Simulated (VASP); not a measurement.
These are PBEsol GGA, VASP's PBE PAW potentials (set 64) (plane waves; VASP 6.6.1) values and carry that method's errors.

The input files of a VASP run:

**INCAR**
```
NELM = 100   # most electronic steps
LMAXMIX = 4   # l cut-off of mixed one-centre charges
ISIF = 2   # forces and stress, cell fixed
ENCUT = 400
SYSTEM = ZrO2
LASPH = .TRUE.
LCHARG = .FALSE.
EDIFF = 1E-6   # SCF stop (eV)
LREAL = .FALSE.   # projection in real space or not
LWAVE = .FALSE.
GGA = PS
PREC = Accurate
ALGO = Normal
SIGMA = 0.01
ISMEAR = 0
```

### POSCAR
```
ZrO2
1.0
  5.1539900000   0.0000000000   0.0000000000
  0.0000000000   5.2281100000   0.0000000000
 -0.8738650000   0.0000000000   5.2575720000
Zr O
4 8
Cart
  3.0391881271   5.0077451635   4.1555849088
  1.2409368729   0.2203648365   1.1019870912
  0.8040043729   2.3936901635   3.7307730912
  3.4761206271   2.8344198365   1.5267989088
 -0.3806858551   0.8693824119   4.4364969808
  4.6608108551   4.3587275881   0.8210750192
  4.2238783551   3.4834374119   3.4498610192
  0.0562466449   1.7446725881   1.8077109808
  2.8196015820   1.3458200762   0.1125120408
  1.4605234180   3.8822899238   5.1450599592
  1.8974559180   3.9598750762   2.5162739592
  2.3826690820   1.2682349238   2.7412980408
```

### KPOINTS
```
Automatic mesh
0
Gamma
2 2 2
0 0 0
```

POTCAR, in this order: Zr_sv O (PBE.64 set). Program: vasp_std.

At this cut-off the stress carries a Pulay error, which pulls relaxed volumes low. Gaps are read on the run's mesh, which can miss a band edge.

Problem. Estimate the energy per atom (σ→0), pressure, largest force, band gap (on the k-mesh).

Solution. 
```yaml
energy per atom (σ→0): -10.028 eV/atom
band gap (on the k-mesh): 3.57 eV
pressure: -8.57 GPa
largest_force: 0.076 eV/Å
```

OSZICAR:
```
...
DAV:   9    -0.120333038450E+03    0.17193E-02   -0.13781E-01  1160   0.141E+00    0.705E-01
DAV:  10    -0.120333203967E+03   -0.16552E-03   -0.25746E-02  1095   0.852E-01    0.291E-01
DAV:  11    -0.120333560844E+03   -0.35688E-03   -0.23042E-03  1128   0.246E-01    0.660E-02
DAV:  12    -0.120333582317E+03   -0.21474E-04   -0.45937E-04  1127   0.947E-02    0.597E-02
DAV:  13    -0.120333570416E+03    0.11902E-04   -0.18119E-04  1120   0.642E-02    0.171E-02
DAV:  14    -0.120333570513E+03   -0.97692E-07   -0.20221E-05  1136   0.226E-02    0.796E-03
DAV:  15    -0.120333571030E+03   -0.51627E-06   -0.11719E-06   672   0.614E-03
   1 F= -.12033357E+03 E0= -.12033357E+03  d E =-.983787E-22
```

The structure comes from a computed database's entry for monoclinic ZrO2 (space group P2_1/c). The cell was not relaxed at this level. The k-mesh is coarse (spacing up to 0.62 per Å, 2π included), so the numbers may not be converged in it. The run is one of a series of settings (KPOINTS 2×2×2 Γ-centred mesh against the base run), some of them coarse on purpose.
